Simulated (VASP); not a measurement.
These are r2SCAN meta-GGA, VASP's PBE PAW potentials (set 64) (plane waves; VASP) values and carry that method's errors.

VASP ran on this input.

### KPOINTS
```
Automatic mesh
0
G
4 4 4
0 0 0
```

**INCAR**
```
ALGO = Normal
EDIFF = 1E-6
EDIFFG = -0.02
ENCUT = 400
IBRION = 2
ISIF = 3
ISMEAR = 0
LASPH = .TRUE.
LCHARG = .FALSE.
LMAXMIX = 4
LMIXTAU = .TRUE.
LREAL = .FALSE.
LWAVE = .FALSE.
METAGGA = R2SCAN
NELM = 100
NSW = 60
PREC = Accurate
SIGMA = 0.05
SYSTEM = FeS2
```

POSCAR:
```
FeS2
1
    5.3256524032    -0.0000000000     0.0000000000
    0.0000000000     5.3256524032    -0.0000000000
   -0.0000000000     0.0000000000     5.3256524032
Fe S
4 8
Direct
  0.0000000000   0.5000000000   0.5000000000
  0.5000000000   1.0000000000   0.5000000000
  0.0000000000   1.0000000000   0.0000000000
  0.5000000000   0.5000000000   0.0000000000
  0.6176077150   0.8823922850   0.1176077150
  0.1176077150   0.6176077150   0.8823922850
  0.6176077150   0.6176077150   0.6176077150
  0.3823922850   0.3823922850   0.3823922850
  0.8823922850   0.1176077150   0.6176077150
  0.8823922850   0.3823922850   0.1176077150
  0.1176077150   0.8823922850   0.3823922850
  0.3823922850   0.1176077150   0.8823922850
```

POTCAR, in this order: Fe S (PBE.64 set). Program: vasp_std.

The run wrote:

OSZICAR:
```
       N       E                     dE             d eps       ncg     rms          rms(c)
DAV:   1     0.684869129015E+03    0.68487E+03   -0.29701E+04  1056   0.148E+03
DAV:   2    -0.286448380981E+02   -0.71351E+03   -0.69022E+03  1056   0.413E+02
DAV:   3    -0.141565530368E+03   -0.11292E+03   -0.10749E+03  1568   0.167E+02
DAV:   4    -0.149637939135E+03   -0.80724E+01   -0.79834E+01  1528   0.480E+01
DAV:   5    -0.149842412173E+03   -0.20447E+00   -0.20350E+00  1576   0.867E+00    0.458E+01
DAV:   6    -0.157893818526E+03   -0.80514E+01   -0.32823E+02  1592   0.169E+02    0.562E+01
DAV:   7    -0.124013919923E+03    0.33880E+02   -0.13194E+02  1584   0.154E+02    0.178E+01
DAV:   8    -0.127682102004E+03   -0.36682E+01   -0.31287E+01  1568   0.273E+01    0.109E+01
DAV:   9    -0.127357504276E+03    0.32460E+00   -0.20738E+00  1592   0.140E+01    0.361E+00
DAV:  10    -0.127325565247E+03    0.31939E-01   -0.91081E-01  1664   0.669E+00    0.106E+00
DAV:  11    -0.127393859259E+03   -0.68294E-01   -0.14340E-01  1184   0.249E+00    0.563E-01
DAV:  12    -0.127423849200E+03   -0.29990E-01   -0.38582E-02  1336   0.126E+00    0.322E-01
DAV:  13    -0.127424126683E+03   -0.27748E-03   -0.12139E-02  1160   0.668E-01    0.203E-01
DAV:  14    -0.127425918622E+03   -0.17919E-02   -0.70774E-03  1464   0.591E-01    0.504E-02
DAV:  15    -0.127428139833E+03   -0.22212E-02   -0.16327E-03  1176   0.221E-01    0.355E-02
DAV:  16    -0.127428160173E+03   -0.20340E-04   -0.98963E-05  1688   0.586E-02    0.383E-02
DAV:  17    -0.127428158860E+03    0.13134E-05   -0.16684E-06   728   0.785E-03    0.331E-02
DAV:  18    -0.127428192992E+03   -0.34132E-04   -0.12292E-04  1656   0.664E-02    0.234E-02
DAV:  19    -0.127428190555E+03    0.24367E-05   -0.90874E-06  1216   0.252E-02    0.192E-02
DAV:  20    -0.127428192155E+03   -0.16002E-05   -0.16562E-06   696   0.959E-03    0.167E-02
DAV:  21    -0.127428189167E+03    0.29877E-05   -0.28934E-06   848   0.807E-03    0.808E-03
DAV:  22    -0.127428190113E+03   -0.94628E-06   -0.63023E-07   672   0.705E-03
   1 F= -.12742819E+03 E0= -.12742819E+03  d E =-.127428E+03
       N       E                     dE             d eps       ncg     rms          rms(c)
DAV:   1    -0.130115106853E+03   -0.26869E+01   -0.73378E+01  1272   0.743E+01    0.157E+01
DAV:   2    -0.132752352015E+03   -0.26372E+01   -0.56750E+01  1696   0.830E+01    0.183E+01
DAV:   3    -0.127609043995E+03    0.51433E+01   -0.27239E+01  1648   0.450E+01    0.553E+00
DAV:   4    -0.127519115464E+03    0.89929E-01   -0.15777E+00  1560   0.801E+00    0.173E+00
DAV:   5    -0.127497931560E+03    0.21184E-01   -0.75556E-02  1608   0.225E+00    0.824E-01
DAV:   6    -0.127499016341E+03   -0.10848E-02   -0.75533E-03  1336   0.592E-01    0.631E-01
DAV:   7    -0.127492684571E+03    0.63318E-02   -0.73852E-03  1304   0.598E-01    0.201E-01
DAV:   8    -0.127496974526E+03   -0.42900E-02   -0.10545E-02  1160   0.639E-01    0.583E-02
DAV:   9    -0.127499008515E+03   -0.20340E-02   -0.19572E-03  1160   0.302E-01    0.246E-02
DAV:  10    -0.127499064915E+03   -0.56401E-04   -0.89090E-05  1520   0.631E-02    0.187E-02
DAV:  11    -0.127499062332E+03    0.25836E-05   -0.19612E-05  1312   0.278E-02    0.820E-03
DAV:  12    -0.127499070077E+03   -0.77455E-05   -0.12782E-05  1176   0.227E-02    0.589E-03
DAV:  13    -0.127499073079E+03   -0.30015E-05   -0.10922E-06   680   0.998E-03    0.218E-03
DAV:  14    -0.127499073157E+03   -0.78676E-07   -0.21762E-07   616   0.521E-03
   2 F= -.12749907E+03 E0= -.12749907E+03  d E =-.708830E-01
       N       E                     dE             d eps       ncg     rms          rms(c)
DAV:   1    -0.128090875486E+03   -0.59180E+00   -0.13771E+01  1256   0.314E+01    0.699E+00
DAV:   2    -0.128386775383E+03   -0.29590E+00   -0.93671E+00  1560   0.308E+01    0.732E+00
DAV:   3    -0.127607565620E+03    0.77921E+00   -0.43192E+00  1656   0.233E+01    0.208E+00
DAV:   4    -0.127596676381E+03    0.10889E-01   -0.42952E-01  1288   0.299E+00    0.103E+00
DAV:   5    -0.127589232804E+03    0.74436E-02   -0.33209E-02  1544   0.182E+00    0.523E-01
DAV:   6    -0.127589339668E+03   -0.10686E-03   -0.39921E-03  1352   0.501E-01    0.381E-01
DAV:   7    -0.127588428965E+03    0.91070E-03   -0.51845E-03  1632   0.697E-01    0.112E-01
DAV:   8    -0.127588623261E+03   -0.19430E-03   -0.33582E-03  1312   0.432E-01    0.583E-02
DAV:   9    -0.127589179747E+03   -0.55649E-03   -0.81138E-04  1280   0.220E-01    0.305E-02
DAV:  10    -0.127589197095E+03   -0.17348E-04   -0.37373E-05  1536   0.532E-02    0.823E-03
DAV:  11    -0.127589199294E+03   -0.21995E-05   -0.99548E-06  1176   0.181E-02    0.814E-03
DAV:  12    -0.127589200264E+03   -0.96996E-06   -0.76118E-06  1232   0.222E-02
   3 F= -.12758920E+03 E0= -.12758920E+03  d E =-.161010E+00
       N       E                     dE             d eps       ncg     rms          rms(c)
DAV:   1    -0.127582801007E+03    0.63983E-02   -0.20174E+00  1144   0.552E+00    0.141E+00
DAV:   2    -0.127610472407E+03   -0.27671E-01   -0.23061E-01  1520   0.272E+00    0.523E-01
DAV:   3    -0.127610382216E+03    0.90192E-04   -0.50574E-03  1464   0.419E-01    0.439E-01
DAV:   4    -0.127610451860E+03   -0.69645E-04   -0.24557E-03  1704   0.342E-01    0.118E-01
DAV:   5    -0.127610584604E+03   -0.13274E-03   -0.25047E-03  1600   0.482E-01    0.122E-01
DAV:   6    -0.127610438284E+03    0.14632E-03   -0.70782E-04  1632   0.280E-01    0.534E-02
DAV:   7    -0.127610454909E+03   -0.16625E-04   -0.45355E-05  1400   0.339E-02    0.338E-02
DAV:   8    -0.127610450648E+03    0.42617E-05   -0.16830E-05  1536   0.287E-02    0.118E-02
DAV:   9    -0.127610452062E+03   -0.14146E-05   -0.87927E-06  1144   0.207E-02    0.655E-03
DAV:  10    -0.127610455985E+03   -0.39228E-05   -0.18230E-06   680   0.101E-02    0.259E-03
DAV:  11    -0.127610455995E+03   -0.99208E-08   -0.26269E-07   608   0.494E-03
   4 F= -.12761046E+03 E0= -.12761046E+03  d E =-.212557E-01
       N       E                     dE             d eps       ncg     rms          rms(c)
DAV:   1    -0.127610073717E+03    0.38227E-03   -0.60137E-02  1160   0.956E-01    0.242E-01
DAV:   2    -0.127610925551E+03   -0.85183E-03   -0.70807E-03  1520   0.473E-01    0.105E-01
DAV:   3    -0.127610921437E+03    0.41140E-05   -0.19245E-04  1528   0.108E-01    0.943E-02
DAV:   4    -0.127610926122E+03   -0.46850E-05   -0.11598E-04  1744   0.105E-01    0.698E-02
DAV:   5    -0.127610918325E+03    0.77964E-05   -0.11705E-04  1656   0.938E-02    0.160E-02
DAV:   6    -0.127610917184E+03    0.11414E-05   -0.13316E-05  1456   0.327E-02    0.104E-02
DAV:   7    -0.127610917798E+03   -0.61380E-06   -0.55716E-07   648   0.551E-03
   5 F= -.12761092E+03 E0= -.12761092E+03  d E =-.217175E-01
```

OUTCAR:
```
------------------------ aborting loop because EDIFF is reached ----------------------------------------
  FORCE on cell =-STRESS in cart. coord.  units (eV):
  Direction    XX          YY          ZZ          XY          YZ          ZX
  --------------------------------------------------------------------------------------
  Total        0.0408079      0.0408079      0.0408079      0.0000000      0.0000000      0.0000000
  in kB        0.4149331      0.4149331      0.4149331      0.0000000      0.0000000      0.0000000
  external PRESSURE =       0.4149331 kB  Pullay stress =       0.0000000 kB
  volume of cell :      157.57
      direct lattice vectors                 reciprocal lattice vectors
     5.401223722 -0.000000000  0.000000000     0.185143229 -0.000000000  0.000000000
     0.000000000  5.401223722  0.000000000     0.000000000  0.185143229  0.000000000
    -0.000000000 -0.000000000  5.401223722    -0.000000000  0.000000000  0.185143229
 POSITION                                       TOTAL-FORCE (eV/Angst)
 -----------------------------------------------------------------------------------
     -0.00000      2.70061      2.70061         0.000000     -0.000000     -0.000000
      2.70061     -0.00000      2.70061        -0.000000     -0.000000     -0.000000
     -0.00000     -0.00000      0.00000        -0.000000     -0.000000     -0.000000
      2.70061      2.70061      0.00000        -0.000000     -0.000000     -0.000000
      3.31926      4.78258      0.61864         0.000046     -0.000046      0.000046
      0.61864      3.31926      4.78258         0.000046      0.000046     -0.000046
      3.31926      3.31926      3.31926         0.000046      0.000046      0.000046
      2.08197      2.08197      2.08197        -0.000046     -0.000046     -0.000046
      4.78258      0.61864      3.31926        -0.000046      0.000046      0.000046
      4.78258      2.08197      0.61864        -0.000046     -0.000046      0.000046
      0.61864      4.78258      2.08197         0.000046     -0.000046     -0.000046
      2.08197      0.61864      4.78258        -0.000046      0.000046     -0.000046
 -----------------------------------------------------------------------------------
    total drift:                                0.000000      0.000000     -0.000000
  FREE ENERGIE OF THE ION-ELECTRON SYSTEM (eV)
  ---------------------------------------------------
  free  energy   TOTEN  =      -127.6109177977 eV

  energy  without entropy=     -127.6109177977  energy(sigma->0) =     -127.61091780

 reached required accuracy - stopping structural energy minimisation
```
(Selected blocks of OUTCAR.)

### CONTCAR
```
FeS2
   1.00000000000000
     5.4012237216508421   -0.0000000000000000    0.0000000000000000
     0.0000000000000000    5.4012237216508421    0.0000000000000000
    -0.0000000000000000   -0.0000000000000000    5.4012237216508421
  Fe              S
     4     8
Direct
     0.0000000000000000    0.5000000000000000    0.5000000000000000
     0.5000000000000000    0.0000000000000000    0.5000000000000000
     0.0000000000000000    0.0000000000000000    0.0000000000000000
     0.5000000000000000    0.5000000000000000    0.0000000000000000
     0.6145378207513114    0.8854621792486886    0.1145378207513114
     0.1145378207513114    0.6145378207513114    0.8854621792486886
     0.6145378207513114    0.6145378207513114    0.6145378207513114
     0.3854621792486885    0.3854621792486885    0.3854621792486885
     0.8854621792486886    0.1145378207513114    0.6145378207513114
     0.8854621792486886    0.3854621792486885    0.1145378207513114
     0.1145378207513114    0.8854621792486886    0.3854621792486885
     0.3854621792486885    0.1145378207513114    0.8854621792486886
```

Energy and stress use the plane-wave basis of the starting cell.

The compound is FeS2 in the pyrite structure. This run relaxes it. Symmetry was kept, so distortions that lower it aren't found. The start is the result of an earlier pass. The run is not spin-polarised, so no magnetic state was tried.
